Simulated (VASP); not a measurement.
# CaGe2Au2 (P1) in VASP: a series of runs

CaGe2Au2 is run at these levels: PBE; tasks: single point.

Everything below comes from runs of VASP 6.6.1. Logs are shortened: lines on timing, memory, paths and dates and some standing lists are left out, and cuts for length are marked.

## Step 1: The cell of the first run

The typed cell holds 5 atoms: a = 4.468 Å, b = 4.471 Å, c = 5.870 Å, α = 67.10°, β = 68.82°, γ = 91.13°.

## Step 2: Single point, PBE

Contents of INCAR:

```
SYSTEM = CaGe2Au2
ALGO = Normal
EDIFF = 1E-6
ENCUT = 520
GGA = PE
ISIF = 2
ISMEAR = 1
LASPH = .TRUE.
LCHARG = .FALSE.
LREAL = .FALSE.
LWAVE = .FALSE.
NBANDS = 38
NELM = 100
PREC = Accurate
SIGMA = 0.15
```

Contents of KPOINTS:

```
k-points
0
G
  4 4 3
  0 0 0
```

Contents of POSCAR:

```
CaGe2Au2
1.0
   -0.0439290000      4.4672960000      0.0303680000
    4.4706670000     -0.0439290000     -0.0406730000
    2.2603310000      2.1766200000     -4.9606350000
Ca Au Ge
1 2 2
Direct
    0.9698042598     -0.0138905527      0.0243988897
    0.7528314742      0.2402276016      0.5028562289
    0.2689334580      0.7671310916      0.4927116082
    0.3777853375      0.3533621010      0.2470228687
    0.6377238252      0.6199609505      0.7674073431
```

Potentials or basis: VASP PAW PBE potentials, release 64 (Ca_sv, Au, Ge_d).

Started as:

```sh
cat potpaw_PBE.64/Ca_sv/POTCAR potpaw_PBE.64/Au/POTCAR potpaw_PBE.64/Ge_d/POTCAR > POTCAR
mpirun -np 1 vasp_std > vasp.out
```

OUTCAR:

```text
SYSTEM = CaGe2Au2
   EDIFF = 1E-6
   ENCUT = 520
   GGA = PE
   ISIF = 2
   ISMEAR = 1
   LASPH = .TRUE.
   LREAL = .FALSE.
   NELM = 100
   PREC = Accurate

 ion  position               nearest neighbor table
   1  0.970  0.986  0.024-   3 3.14   2 3.25   2 3.27   3 3.30   2 3.33
   2  0.753  0.240  0.503-   5 2.53   4 2.56   4 2.57   5 2.66   3 3.03   3 3.16   3 3.23   3 3.23
                             1 3.25   1 3.27   1 3.33
   3  0.269  0.767  0.493-   4 2.38   5 2.61   5 2.62   4 2.71   2 3.03   1 3.14   2 3.16   2 3.23
                             2 3.23   1 3.30
   4  0.378  0.353  0.247-   5 2.38   3 2.38   2 2.56   2 2.57   3 2.71
   5  0.638  0.620  0.767-   4 2.38   2 2.53   3 2.61   3 2.62   2 2.66

  LATTYP: Found a triclinic cell.
 ALAT       =     8.6526173317
 B/A-ratio  =     0.5167301004
 C/A-ratio  =     1.5315173313
 COS(alpha) =     0.0006472747
 COS(beta)  =     0.5948826361
 COS(gamma) =     0.7806813624

  Lattice vectors:

 A1 = (  -6.7309980000,  -2.1326910000,   5.0013080000)
 A2 = (  -4.4706670000,   0.0439290000,   0.0406730000)
 A3 = (  -0.0060660000,  -8.8644650000,   9.8502290000)

Analysis of symmetry for initial positions (statically):
=====================================================================
 Subroutine PRICEL returns:
 Original cell was already a primitive cell.

 Routine SETGRP: Setting up the symmetry group for a
 triclinic supercell.

 Subroutine GETGRP returns: Found  1 space group operations
 (whereof  1 operations were pure point group operations)
 out of a pool of  2 trial point group operations.

The static configuration has the point symmetry C_1 .

Analysis of symmetry for dynamics (positions and initial velocities):
=====================================================================
 Subroutine PRICEL returns:
 Original cell was already a primitive cell.

 Routine SETGRP: Setting up the symmetry group for a
 triclinic supercell.

 Subroutine GETGRP returns: Found  1 space group operations
 (whereof  1 operations were pure point group operations)
 out of a pool of  2 trial point group operations.

The dynamic configuration has the point symmetry C_1 .

 Subroutine INISYM returns: Found  1 space group operations
 (whereof  1 operations are pure point group operations),
 and found     1 'primitive' translations

----------------------------------------------------------------------------------------
[... 94 lines left out ...]
   LNONCOLLINEAR =      F non collinear calculations
   LSORBIT =      F    spin-orbit coupling
   LASPH  =      T    aspherical Exc in radial PAW
   ENCUT  =  520.0 eV  38.22 Ry    6.18 a.u.   8.31  8.31 10.91*2*pi/ulx,y,z
   NELM   =    100;   NELMIN=  2; NELMDL= -5     # of ELM steps
   EDIFF  = 0.1E-05   stopping-criterion for ELM
   LREAL  =      F    real-space projection
   EDIFFG = 0.1E-04   stopping-criterion for IOM
   NSW    =      0    number of steps for IOM
   IBRION =     -1    ionic relax: 0-MD 1-quasi-New 2-CG
   NFREE  =      0    steps in history (QN), initial steepest desc. (CG)
   ISIF   =      2    stress and relaxation
   ISYM   =      2    0-nonsym 1-usesym 2-fastsym
   POTIM  = 0.5000    time-step for ionic-motion
   TEBEG  =    0.0;   TEEND  =   0.0 temperature during run
   PSTRESS=    0.0 pullay stress
   NELECT =      60.0000    total number of electrons
   NUPDOWN=      -1.0000    fix difference up-down
   EMIN   =  10.00;   EMAX   =-10.00  energy-range for DOS
   EFERMI =   0.00;   METHOD = LEGACY
   ISMEAR =     1;   SIGMA  =   0.15  broadening in eV -4-tet -1-fermi 0-gaus
   EFERMI_NEDOS =   21; number of points for ismear=-14 and -15
   IALGO  =     38    algorithm
   IMIX   =      4    mixing-type and parameters
     AMIX     =   0.40;   BMIX     =  1.00
     AMIX_MAG =   1.60;   BMIX_MAG =  1.00
  volume/ion in A,a.u.               =      19.79       133.55
  Fermi-wavevector in a.u.,A,eV,Ry     =   1.385663  2.618523 26.124014  1.920061
  Thomas-Fermi vector in A             =   2.510052
   LORBIT       =      0    0 simple, 1 ext, 2 COOP (PROOUT), +10 PAW based schemes
   GGA     = PE    functional components
   LHFCALC =     F    Hartree Fock is set to
   AEXX    =    0.0000 exact exchange contribution
   IVDW    =     0    specifies the selected vdW correction
   LEPSILON=     F    determine dielectric tensor
   LRPA    =     F    only Hartree local field effects (RPA)
 non-spin polarized calculation
 Methfessel and Paxton  Order N= 1 SIGMA  =   0.15
  energy-cutoff  :      520.00
  volume of cell :       98.95
 maximum number of plane-waves:      2686
 NGX is ok and might be reduce to    36
   NGX = 17   NGY = 17   NGZ = 21

 number of electron      60.0000005 magnetization

 Free energy of the ion-electron system (eV)
  ---------------------------------------------------
  ext. energy  EPLUGINS =         0.00000000
  ---------------------------------------------------
  free energy    TOTEN  =       -19.23279434 eV

  energy without entropy =      -19.23417700  energy(sigma->0) =      -19.23325523

 E-fermi :   6.9037     XC(G=0): -11.0985

 val. band max:        6.8931571281   @ k =  -0.2500   0.0000   0.3333
 cond. band min:       6.9113206966   @ k =  -0.0000   0.0000   0.3333
 fundamental gap:      0.0181635685
 Fermi energy:         6.9036929369

 k-point     1 :       0.0000    0.0000    0.0000
  band No.  band energies     occupation
      1     -34.1739      2.00000
      2     -17.8317      2.00000
      3     -17.7405      2.00000
      4     -17.7343      2.00000
      5     -17.6941      2.00000
      6     -17.6762      2.00000
[... 973 lines left out ...]
     37      11.4812      0.00000
     38      12.3057      0.00000

 [... further k-points ...]
[... 5 lines left out ...]
  --------------------------------------------------------------------------------------
  -------------------------------------------------------------------------------------
  Total        4.6372581      3.3236226      5.4618694      0.0686738     -0.5039291      1.9722931
  in kB       75.0876663     53.8169458     88.4399829      1.1119840     -8.1597487     31.9358729
  external PRESSURE =      72.4481983 kB  Pullay stress =       0.0000000 kB

 VOLUME and BASIS-vectors are now :
 -----------------------------------------------------------------------------
  energy-cutoff  :      520.00
  volume of cell :       98.95
      direct lattice vectors                 reciprocal lattice vectors
    -0.043929000  4.467296000  0.030368000     0.003097062  0.223204157  0.099348373
     4.470667000 -0.043929000 -0.040673000     0.224632311  0.001508624  0.103016464
     2.260331000  2.176620000 -4.960635000    -0.001822835  0.001354041 -0.201823552

 POSITION                                       TOTAL-FORCE (eV/Angst)
 -----------------------------------------------------------------------------------
      4.42111      4.34219     -0.13169        -0.048535      0.352090      0.408730
      2.17753      4.44710     -2.48140         0.667402      0.023796     -0.237757
      4.53147      2.24015     -2.46720        -1.561955     -0.010810     -0.766922
      2.12152      2.20983     -1.22829         1.482537     -0.225810      0.504640
      4.47822      4.49202     -3.81268        -0.539449     -0.139266      0.091309
 -----------------------------------------------------------------------------------
    total drift:                                0.000262     -0.000405     -0.001072

  FREE ENERGIE OF THE ION-ELECTRON SYSTEM (eV)
  ---------------------------------------------------
  free  energy   TOTEN  =       -19.2327943425 eV

  energy  without entropy=      -19.2341770012  energy(sigma->0) =      -19.23325523
```

Run time: 71 s. Hardware: 1 thread of AMD EPYC 9R45 (Zen 5), shared host; peak memory 0.26 GiB.

Results:

```yaml
Free_energy: -19.2328 eV
Pressure: 7.2 GPa
Largest_force: 1.740 eV/Å
Band_gap_on_the_k_mesh: zero (band 30 reaches 8.00 eV, above the bottom of band 31 at 5.86 eV)
```

Forces on the atoms (eV/Å):
```
Ca  -0.049  0.352  0.409
Au   0.667  0.024 -0.238
Au  -1.562 -0.011 -0.767
Ge   1.483 -0.226  0.505
Ge  -0.539 -0.139  0.091
```

Levels at points of the mesh, in eV from the Fermi level:
```csv
k point,band 26,band 27,band 28,band 29,band 30,band 31,band 32,band 33,band 34,band 35
"(0.00, 0.00, 0.00)",-3.45,-3.20,-1.41,-1.33,0.57,0.85,1.17,1.21,2.48,3.50
"(0.50, 0.00, 0.00)",-4.67,-3.87,-2.23,-0.33,1.04,1.50,1.78,2.27,2.41,3.34
"(0.00, 0.50, 0.00)",-4.70,-3.91,-2.27,-0.54,1.10,1.74,1.94,2.36,2.67,3.22
"(0.50, 0.50, 0.00)",-4.22,-3.24,-2.77,-2.38,-2.22,-0.58,2.76,3.47,3.53,4.14
```

Caveat: the k points lie up to 0.42 Å⁻¹ apart; spin-orbit coupling is left out, which moves the levels of the heavy elements; forces of over 1 eV/Å act on the atoms, so gaps and moduli don't describe the material at rest.

## Step 3: Single point, PBE

Contents of INCAR:

```
SYSTEM = CaGe2Au2
PREC = Accurate
ENCUT = 520
EDIFF = 1E-6
ISMEAR = 1
SIGMA = 0.15
LREAL = .FALSE.
LASPH = .TRUE.
NELM = 100
ALGO = Normal
ISIF = 2
LWAVE = .FALSE.
LCHARG = .TRUE.
GGA = PE
LELF = .TRUE.
LVHAR = .TRUE.
NBANDS = 38
```

Contents of KPOINTS:

```
regular mesh
0
G
  4 4 3
  0 0 0
```

Contents of POSCAR:

```
CaGe2Au2
1.0
   -0.0439290000      4.4672960000      0.0303680000
    4.4706670000     -0.0439290000     -0.0406730000
    2.2603310000      2.1766200000     -4.9606350000
Ca Au Ge
1 2 2
Direct
    0.9857975013     -0.0635869191      0.0618626384
    0.7643038872      0.2545650442      0.4984108801
    0.2465984690      0.7329827169      0.5007028528
    0.4014321580      0.3981915711      0.2189881025
    0.6386791823      0.6147970098      0.7519486458
```

Potentials or basis: VASP PAW PBE potentials, release 64 (Ca_sv, Au, Ge_d).

Started as:

```sh
cat potpaw_PBE.64/Ca_sv/POTCAR potpaw_PBE.64/Au/POTCAR potpaw_PBE.64/Ge_d/POTCAR > POTCAR
mpirun -np 1 vasp_std > vasp.out
```

Run time: 79 s. Hardware: 1 thread of AMD EPYC 9R45 (Zen 5), shared host; peak memory 0.26 GiB.

Results (log left out):

```
Free energy            : -19.1082 eV
Pressure               : 7.7 GPa
Largest force          : 1.455 eV/Å
Band gap on the k mesh : zero (band 30 reaches 7.84 eV, above the bottom of band 31 at 5.90 eV)
```

Forces in eV/Å, atoms in the order of the input:
```
Ca   0.646 -0.160  1.294
Au  -0.642 -0.074 -0.202
Au   0.479  0.584 -0.178
Ge  -0.731  0.060 -1.001
Ge   0.248 -0.410  0.089
```

Stress tensor (GPa, compression positive):
```
 5.85  0.30 -0.72
 0.30  6.08 -0.60
-0.72 -0.60 11.02
```

Levels at points of the mesh, in eV from the Fermi level:
```tsv
k point	band 27	band 28	band 29	band 30	band 31	band 32	band 33	band 34
(0.00, 0.00, 0.00)	-3.12	-1.31	-1.21	0.47	0.86	0.94	1.42	2.52
(0.50, 0.00, 0.00)	-3.94	-2.21	-0.44	0.86	1.61	1.93	2.40	2.75
(0.00, 0.50, 0.00)	-3.98	-2.37	-0.36	0.99	1.61	1.83	2.33	2.90
(0.50, 0.50, 0.00)	-3.17	-2.68	-2.39	-2.13	-0.43	2.70	3.25	3.51
```

Caveat: the k points lie up to 0.42 Å⁻¹ apart; spin-orbit coupling is left out, which moves the levels of the heavy elements; forces of over 1 eV/Å act on the atoms, so gaps and moduli don't describe the material at rest.
